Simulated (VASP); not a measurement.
# CaSi5P4O21 in VASP: electric field gradients with PBE

Aim: the electric field gradients of CaSi5P4O21 with PBE.

All numbers are computed with VASP 6.6.1; they aren't measurements. Logs are shortened: lines on timing, memory, paths and dates and some standing lists are left out, and cuts for length are marked.

## (1) The cell of the first run

The cell holds a disordered packing, 31 atoms: a = 7.787 Å, b = 7.320 Å, c = 7.324 Å, α = 88.92°, β = 85.99°, γ = 91.38°.

## (2) Electric field gradients, PBE

INCAR

```
PREC = Accurate
ENCUT = 520
EDIFF = 1E-8
ISMEAR = 0
SIGMA = 0.01
LREAL = Auto
LASPH = True
NELM = 80
ALGO = Normal
ISIF = 2
LWAVE = False
LCHARG = False
GGA = PE
LEFG = True
ISYM = 0
NBANDS = 109
```

KPOINTS

```
Automatic mesh
0
Gamma
  2 2 2
```

POSCAR

```
CaSi5P4O21
1.0
    7.7824091300     -0.0924014100      0.2647067600
   -0.0924014100      7.3190273300      0.0707266200
    0.2647067600      0.0707266200      7.3186844200
P Si Ca O
4 5 1 21
Direct
    0.4288433600      0.5501900600      0.1200796400
    0.1861051800      0.9929866800      0.4045817200
    0.5585493100      0.6958664700      0.7552400200
    0.4049400300      0.2023570400      0.8933914400
    0.9757791900      0.3266031900      0.5518354100
    0.8029718500      0.4676700800      0.1977438800
    0.1694471000      0.6846686200      0.6978232500
    0.9985057300      0.8311295700      0.0706266500
    0.7974646200      0.1696323300      0.9193105500
    0.5977588200      0.1226800800      0.4978059900
    0.6813688700      0.5459807500      0.7248603700
    0.4287771400      0.2558548800      0.6933866600
    0.5894409600      0.1591876400      0.9696833800
    0.6133454700      0.8867676000      0.6903105200
    0.3555733900      0.3903121800      0.0038978100
    0.8781990300      0.6727667100      0.1821479900
    0.8531634500      0.2036167300      0.7008002400
    0.8747296500      0.3385663500      0.0336791100
    0.0789855000      0.9365225800      0.2433901100
    0.2709736200      0.0629735300      0.9511000700
    0.3755968900      0.0032318000      0.3629449300
    0.8423258900      0.3632273900      0.3910424800
    0.2966702800      0.6145868200      0.2552246700
    0.5057806800      0.7056787700      0.9798532300
    0.1183927600      0.1864898200      0.4605125800
    0.5899316500      0.4670957600      0.2141791600
    0.1208396400      0.8614979700      0.5688062700
    0.3746532300      0.6506255000      0.6782760100
    0.0694214000      0.5035427500      0.6280424400
    0.1055683500      0.7263209900      0.9081052700
    0.8718929500      0.9784613600      0.9875851500
```

Potentials or basis: VASP PAW PBE potentials, release 64 (P, Si, Ca_sv, O).

On the command line:

```sh
$ cat potpaw_PBE.64/P/POTCAR potpaw_PBE.64/Si/POTCAR potpaw_PBE.64/Ca_sv/POTCAR potpaw_PBE.64/O/POTCAR > POTCAR
$ mpirun -np 1 vasp_std > vasp.out
```

OUTCAR:

```text
PREC = Accurate
   ENCUT = 520
   EDIFF = 1E-8
   ISMEAR = 0
   LREAL = Auto
   LASPH = True
   NELM = 80
   ISIF = 2
   GGA = PE
   ISYM = 0

 ion  position               nearest neighbor table
   1  0.429  0.550  0.120-  23 1.47  15 1.58  24 1.60  26 1.60
   2  0.186  0.993  0.405-  21 1.49  19 1.55  27 1.57  25 1.57
   3  0.559  0.696  0.755-  11 1.48  14 1.51  28 1.60  24 1.67
   4  0.405  0.202  0.893-  20 1.48  12 1.51  13 1.61  15 1.65
   5  0.976  0.327  0.552-  29 1.60  17 1.64  25 1.65  22 1.65   9 3.13
   6  0.803  0.468  0.198-  16 1.60  18 1.62  22 1.65  26 1.65   9 3.02   8 3.13
   7  0.169  0.685  0.698-  28 1.62  30 1.62  29 1.63  27 1.66
   8  0.999  0.831  0.071-  31 1.62  30 1.62  16 1.64  19 1.65   6 3.13
   9  0.797  0.170  0.919-  31 1.61  18 1.63  13 1.64  17 1.64   6 3.02   5 3.13
  10  0.598  0.123  0.498-  12 2.14  14 2.22  21 2.22
  11  0.681  0.546  0.725-   3 1.48
  12  0.429  0.256  0.693-   4 1.51  10 2.14
  13  0.589  0.159  0.970-   4 1.61   9 1.64
  14  0.613  0.887  0.690-   3 1.51  10 2.22
  15  0.356  0.390  0.004-   1 1.58   4 1.65
  16  0.878  0.673  0.182-   6 1.60   8 1.64
  17  0.853  0.204  0.701-   5 1.64   9 1.64
  18  0.875  0.339  0.034-   6 1.62   9 1.63
  19  0.079  0.937  0.243-   2 1.55   8 1.65
  20  0.271  0.063  0.951-   4 1.48
  21  0.376  0.003  0.363-   2 1.49  10 2.22
  22  0.842  0.363  0.391-   5 1.65   6 1.65
  23  0.297  0.615  0.255-   1 1.47
  24  0.506  0.706  0.980-   1 1.60   3 1.67
  25  0.118  0.186  0.461-   2 1.57   5 1.65
  26  0.590  0.467  0.214-   1 1.60   6 1.65
  27  0.121  0.861  0.569-   2 1.57   7 1.66
  28  0.375  0.651  0.678-   3 1.60   7 1.62
  29  0.069  0.504  0.628-   5 1.60   7 1.63
  30  0.106  0.726  0.908-   8 1.62   7 1.62
  31  0.872  0.978  0.988-   9 1.61   8 1.62

IMPORTANT INFORMATION: All symmetrisations will be switched off!
NOSYMM: (Re-)initialisation of all symmetry stuff for point group C_1.

----------------------------------------------------------------------------------------

                                     Primitive cell

  volume of cell :     416.2521

  direct lattice vectors                    reciprocal lattice vectors
     7.782409130 -0.092401410  0.264706760     0.128673584  0.001669610 -0.004670082
    -0.092401410  7.319027330  0.070726620     0.001669610  0.136664602 -0.001381093
     0.264706760  0.070726620  7.318684420    -0.004670082 -0.001381093  0.136818836

  length of vectors
     7.787457837  7.319952277  7.323811410     0.128769129  0.136681778  0.136905482

  position of ions in fractional coordinates (direct lattice)
     0.428843360  0.550190060  0.120079640
     0.186105180  0.992986680  0.404581720
     0.558549310  0.695866470  0.755240020
     0.404940030  0.202357040  0.893391440
     0.975779190  0.326603190  0.551835410
     0.802971850  0.467670080  0.197743880
[... 23 lines left out ...]
     0.105568350  0.726320990  0.908105270
     0.871892950  0.978461360  0.987585150

  ion indices of the primitive-cell ions
   primitive index   ion index
                 1           1
                 2           2
                 3           3
                 4           4
                 5           5
                 6           6
[... 23 lines left out ...]
                30          30
                31          31

----------------------------------------------------------------------------------------

 KPOINTS: Automatic mesh

Automatic generation of k-mesh.
 Grid dimensions read from file:
 generate k-points for:    2    2    2

 Generating k-lattice:

  Cartesian coordinates                     Fractional coordinates (reciprocal lattice)
     0.064336792  0.000834805 -0.002335041     0.500000000  0.000000000  0.000000000
     0.000834805  0.068332301 -0.000690546     0.000000000  0.500000000 -0.000000000
    -0.002335041 -0.000690546  0.068409418     0.000000000 -0.000000000  0.500000000

  Length of vectors
[... 41 lines left out ...]
   NSW    =      0    number of steps for IOM
   IBRION =     -1    ionic relax: 0-MD 1-quasi-New 2-CG
   NFREE  =      0    steps in history (QN), initial steepest desc. (CG)
   ISIF   =      2    stress and relaxation
   ISYM   =      0    0-nonsym 1-usesym 2-fastsym
   POTIM  = 0.5000    time-step for ionic-motion
   TEBEG  =    0.0;   TEEND  =   0.0 temperature during run
   PSTRESS=    0.0 pullay stress
   NELECT =     176.0000    total number of electrons
   NUPDOWN=      -1.0000    fix difference up-down
   EMIN   =  10.00;   EMAX   =-10.00  energy-range for DOS
   EFERMI =   0.00;   METHOD = LEGACY
   ISMEAR =     0;   SIGMA  =   0.01  broadening in eV -4-tet -1-fermi 0-gaus
   EFERMI_NEDOS =   21; number of points for ismear=-14 and -15
   IALGO  =     38    algorithm
   IMIX   =      4    mixing-type and parameters
     AMIX     =   0.40;   BMIX     =  1.00
     AMIX_MAG =   1.60;   BMIX_MAG =  1.00
  volume/ion in A,a.u.               =      13.43        90.61
  Fermi-wavevector in a.u.,A,eV,Ry     =   1.228741  2.321983 20.542126  1.509804
  Thomas-Fermi vector in A             =   2.363655
   LORBIT       =      0    0 simple, 1 ext, 2 COOP (PROOUT), +10 PAW based schemes
   GGA     = PE    functional components
   LHFCALC =     F    Hartree Fock is set to
   AEXX    =    0.0000 exact exchange contribution
   IVDW    =     0    specifies the selected vdW correction
   LEPSILON=     F    determine dielectric tensor
   LRPA    =     F    only Hartree local field effects (RPA)
 non-spin polarized calculation
 Gauss-broadening in eV      SIGMA  =   0.01
  energy-cutoff  :      520.00
  volume of cell :      416.25
 maximum number of plane-waves:     11241
 NGX is ok and might be reduce to    60
   NGX = 29   NGY = 27   NGZ = 27

 number of electron     175.9999998 magnetization

 Free energy of the ion-electron system (eV)
  ---------------------------------------------------
  ext. energy  EPLUGINS =         0.00000000
  ---------------------------------------------------
  free energy    TOTEN  =      -231.11827896 eV

  energy without entropy =     -231.11827896  energy(sigma->0) =     -231.11827896

 E-fermi :   1.8176     XC(G=0):  -8.9599

 val. band max:        1.6781287628   @ k =   0.5000   0.0000   0.5000
 cond. band min:       5.9152986183   @ k =   0.0000   0.0000   0.0000
 fundamental gap:      4.2371698555
 Fermi energy:         1.8176100534

 k-point     1 :       0.0000    0.0000    0.0000
  band No.  band energies     occupation
      1     -36.9335      2.00000
      2     -20.1827      2.00000
      3     -20.0560      2.00000
      4     -19.1183      2.00000
      5     -18.9715      2.00000
      6     -18.8387      2.00000
[... 813 lines left out ...]
     99       8.9730      0.00000
    100       9.2113      0.00000
 [bands above 100 left out]

------------------------ aborting loop because EDIFF is reached ----------------------------------------

  FORCE on cell =-STRESS in cart. coord.  units (eV):
  Direction    XX          YY          ZZ          XY          YZ          ZX
  --------------------------------------------------------------------------------------
  -------------------------------------------------------------------------------------
  Total       -0.4864077     -0.8646358     -0.6854482     -0.0779063     -0.0137166     -0.0001163
  in kB       -1.8722103     -3.3280310     -2.6383281     -0.2998656     -0.0527960     -0.0004478
  external PRESSURE =      -2.6128565 kB  Pullay stress =       0.0000000 kB

 VOLUME and BASIS-vectors are now :
 -----------------------------------------------------------------------------
  energy-cutoff  :      520.00
  volume of cell :      416.25
      direct lattice vectors                 reciprocal lattice vectors
     7.782409130 -0.092401410  0.264706760     0.128673584  0.001669610 -0.004670082
    -0.092401410  7.319027330  0.070726620     0.001669610  0.136664602 -0.001381093
     0.264706760  0.070726620  7.318684420    -0.004670082 -0.001381093  0.136818836

 POSITION                                       TOTAL-FORCE (eV/Angst)
 -----------------------------------------------------------------------------------
      3.31838      3.99572      1.03126        -0.032964     -0.020672      0.047771
      1.46369      7.27911      3.08050        -0.065719      0.051330     -0.044645
      4.48248      5.09487      5.72443        -0.017155      0.004381     -0.053633
      3.36920      1.50683      6.65995        -0.044932     -0.008809      0.005609
      7.70981      2.33928      4.32010         0.021096     -0.004699     -0.010666
      6.25819      3.36268      1.69285         0.029615      0.021573      0.070426
[... 23 lines left out ...]
      0.99484      5.37044      6.72545        -0.007505     -0.003691      0.002270
      6.95644      7.15067      7.52782        -0.007520      0.015477     -0.003869
 -----------------------------------------------------------------------------------
    total drift:                                0.009113      0.020385     -0.008537

  FREE ENERGIE OF THE ION-ELECTRON SYSTEM (eV)
  ---------------------------------------------------
  free  energy   TOTEN  =      -231.1182789629 eV

  energy  without entropy=     -231.1182789629  energy(sigma->0) =     -231.11827896

 Electric field gradients (V/A^2)
---------------------------------------------------------------------
 ion       V_xx      V_yy      V_zz      V_xy      V_xz      V_yz
---------------------------------------------------------------------
   1      -8.980    23.179   -14.198    23.082    53.962   -24.027
   2     -54.334    31.530    22.805    -6.938     8.931     0.882
   3       5.588   -74.091    68.503    34.557    11.405    18.627
   4       5.197    18.273   -23.470   -59.347    30.000    47.583
   5       7.336    -9.633     2.297   -15.881    -6.413    -5.934
   6      16.374   -21.661     5.287    -5.228     2.478    -5.806
[... 23 lines left out ...]
  30     -34.483   -35.453    69.936   -27.857   -43.247    53.402
  31      -8.221    42.569   -34.348   -62.187    25.846   -43.711
---------------------------------------------------------------------

 Electric field gradients after diagonalization (V/A^2)
 (convention: |V_zz| > |V_xx| > |V_yy|)
----------------------------------------------------------------------
 ion       V_xx      V_yy      V_zz     asymmetry (V_yy - V_xx)/ V_zz
----------------------------------------------------------------------
   1      42.438    34.288   -76.725       0.106
   2      32.090    23.824   -55.914       0.148
   3      74.869    13.299   -88.168       0.698
   4      74.644    17.114   -91.758       0.627
   5      17.315     4.746   -22.061       0.570
   6      17.954     5.447   -23.401       0.534
[... 23 lines left out ...]
  30     -63.992   -46.077   110.069       0.163
  31     -54.665   -48.394   103.059       0.061
----------------------------------------------------------------------

           NMR quadrupolar parameters

 Cq : quadrupolar parameter    Cq=e*Q*V_zz/h
 eta: asymmetry parameters     (V_yy - V_xx)/ V_zz
 Q  : nuclear electric quadrupole moment in mb (millibarn)
----------------------------------------------------------------------
 ion       Cq(MHz)       eta       Q (mb)
----------------------------------------------------------------------
   1      -0.186       0.106       1.000
   2      -0.135       0.148       1.000
   3      -0.213       0.698       1.000
   4      -0.222       0.627       1.000
   5      -0.053       0.570       1.000
   6      -0.057       0.534       1.000
[... 23 lines left out ...]
  30       0.266       0.163       1.000
  31       0.249       0.061       1.000
----------------------------------------------------------------------
```

Run time: 18 min. Hardware: 1 thread of Intel Xeon Platinum 8375C at 2.90GHz (Ice Lake), shared host; peak memory 0.54 GiB.

Results:

```
Free energy                             : -231.1183 eV
Pressure                                : -0.3 GPa
Largest force                           : 0.162 eV/Å
Band gap on the k mesh                  : 4.24 eV (least direct gap 4.25 eV)
Largest electric field gradient by atom : P -76.7, -55.9, -88.2, -91.8; Si -22.1, -23.4, +12.8, +27.6, -8.8; Ca -17.4; O +79.6, +84.1, +122.5, +89.8, +141.1, +96.0, +94.9, +89.4, +137.2, +82.1, +88.8, +92.2, +80.8, +136.4, +132.8, +119.4, +126.8, +126.5, +112.3, +110.1, +103.1 V/Å²
```

Forces in eV/Å, atoms in the order of the input:
```
P   -0.033 -0.021  0.048
P   -0.066  0.051 -0.045
P   -0.017  0.004 -0.054
P   -0.045 -0.009  0.006
Si   0.021 -0.005 -0.011
Si   0.030  0.022  0.070
Si  -0.050 -0.033 -0.017
Si   0.017  0.058  0.031
Si   0.039 -0.075 -0.031
Ca   0.061  0.033 -0.078
O   -0.055  0.043  0.018
O   -0.025  0.001  0.111
O   -0.125  0.045 -0.029
O   -0.027 -0.120  0.066
O    0.077 -0.001  0.006
O   -0.005 -0.005 -0.017
O    0.003  0.011  0.028
O    0.004  0.003 -0.014
O    0.072  0.022  0.104
O    0.054  0.041  0.006
O   -0.104 -0.011 -0.001
O   -0.002  0.014 -0.009
O    0.056 -0.029 -0.037
O   -0.005 -0.070 -0.032
O    0.029 -0.123 -0.030
O   -0.084  0.043 -0.071
O    0.049  0.046 -0.085
O    0.145  0.035  0.064
O    0.001  0.017  0.005
O   -0.008 -0.004  0.002
O   -0.008  0.015 -0.004
```

Electric field gradients, principal values (V/Å²):
```tsv
atom	least	middle	greatest (by size)
1 P	34.288	42.438	-76.725
2 P	23.824	32.090	-55.914
3 P	13.299	74.869	-88.168
4 P	17.114	74.644	-91.758
5 Si	4.746	17.315	-22.061
6 Si	5.447	17.954	-23.401
7 Si	-5.186	-7.643	12.829
8 Si	-6.028	-21.524	27.553
9 Si	1.040	7.713	-8.753
10 Ca	7.049	10.335	-17.384
11 O	-32.198	-47.380	79.578
12 O	-27.687	-56.460	84.147
13 O	-42.840	-79.637	122.476
14 O	-33.372	-56.384	89.757
15 O	-52.084	-89.047	141.131
16 O	-44.626	-51.383	96.009
17 O	-23.100	-71.810	94.910
18 O	-29.464	-59.919	89.383
19 O	-54.616	-82.542	137.158
20 O	-32.126	-49.939	82.065
21 O	-41.141	-47.658	88.799
22 O	-17.918	-74.238	92.156
23 O	-39.083	-41.727	80.809
24 O	-37.954	-98.413	136.368
25 O	-59.426	-73.379	132.805
26 O	-41.249	-78.121	119.370
27 O	-49.699	-77.092	126.791
28 O	-51.288	-75.252	126.541
29 O	-49.238	-63.062	112.299
30 O	-46.077	-63.992	110.069
31 O	-48.394	-54.665	103.059
```

Caveat: the k points lie up to 0.43 Å⁻¹ apart; without QUAD_EFG the Cq values of the log hold for a quadrupole moment of 1 mb, not for the nuclei.
